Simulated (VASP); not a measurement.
Set up this calculation in VASP 6.6.1, as the native input.

```yaml
Task: single point
Functional: r2SCAN
Potentials_or_basis: VASP PAW PBE potentials, release 64 (Co, La, Cd)
Cutoff: 520 eV
k_mesh: 4 × 4 × 4, shifted
Occupations: fermi-dirac, width 0.1 eV
Spin: no spin polarisation
Dipole_correction: no
Further_INCAR_settings: ALGO = Normal; EDIFF = 1e-06; NBANDS = 42; ISYM = 0
```

The system is LaCd3Co2.

```
Co La Cd
1.0
     2.81215    4.89372    0.00000
    -2.81215    4.89372    0.00000
     0.00000    0.00000    4.26873
Co La Cd
2 1 3
Cartesian
  0.0000 3.2684 0.0000
  0.0000 6.5190 0.0000
  0.0000 0.0000 0.0000
  0.0000 4.8937 2.1344
  1.4061 2.4469 2.1344
  -1.4061 2.4469 2.1344
```

The input as run:

POSCAR

```
LaCd3Co2
1.0
    2.8121465052      4.8937155182      0.0000000000
   -2.8121465052      4.8937155182      0.0000000000
    0.0000000000      0.0000000000      4.2687334832
Co La Cd
2 1 3
Direct
    0.3339366390      0.3339366390      0.0000000000
    0.6660633610      0.6660633610      0.0000000000
    0.0000000000      0.0000000000      0.0000000000
    0.5000000000      0.5000000000      0.5000000000
    0.5000000000      0.0000000000      0.5000000000
    0.0000000000      0.5000000000      0.5000000000
```

INCAR.step1

```
  ALGO = Normal
  EDIFF = 1E-4
  ENCUT = 520
  GGA = PE
  ISMEAR = -1
  ISYM = 0
  LASPH = True
  LCHARG = False
  LREAL = False
  LWAVE = True
  NBANDS = 42
  NELM = 100
  PREC = Accurate
  SIGMA = 0.1
```

INCAR.step2

```
  ALGO = Normal
  EDIFF = 1E-6
  ENCUT = 520
  ISIF = 2
  ISMEAR = -1
  ISTART = 1
  ISYM = 0
  LASPH = True
  LCHARG = False
  LMIXTAU = True
  LREAL = False
  LWAVE = False
  METAGGA = R2SCAN
  NBANDS = 42
  NELM = 100
  PREC = Accurate
  SIGMA = 0.1
```

KPOINTS

```
Automatic mesh
0
Gamma
  4 4 4
  0.5 0.5 0.5
```

Potentials or basis: VASP PAW PBE potentials, release 64 (Co, La, Cd).

Command:

```console
$ cat potpaw_PBE.64/Co/POTCAR potpaw_PBE.64/La/POTCAR potpaw_PBE.64/Cd/POTCAR > POTCAR
$ cp INCAR.step1 INCAR
$ mpirun -np 1 vasp_std > vasp.out
$ cp INCAR.step2 INCAR
$ mpirun -np 1 vasp_std > vasp.out
```

Results of the run:

```yaml
Pressure: 0.6 GPa
Band_gap_on_the_k_mesh: zero (an odd number of electrons rules out a gap without spin polarisation)
```

Caveat: the k points lie up to 0.37 Å⁻¹ apart, too coarse for converged energies and pressures of a metal; the PAW data sets were made with another functional, which shifts forces and pressure a little; spin-orbit coupling is left out, which moves the levels of the heavy elements; the run has no spin polarisation.

Wall time 9.2 min on 1 thread of Intel(R) Xeon(R) Platinum 8488C (Sapphire Rapids), on a shared host, peak memory 0.35 GiB.
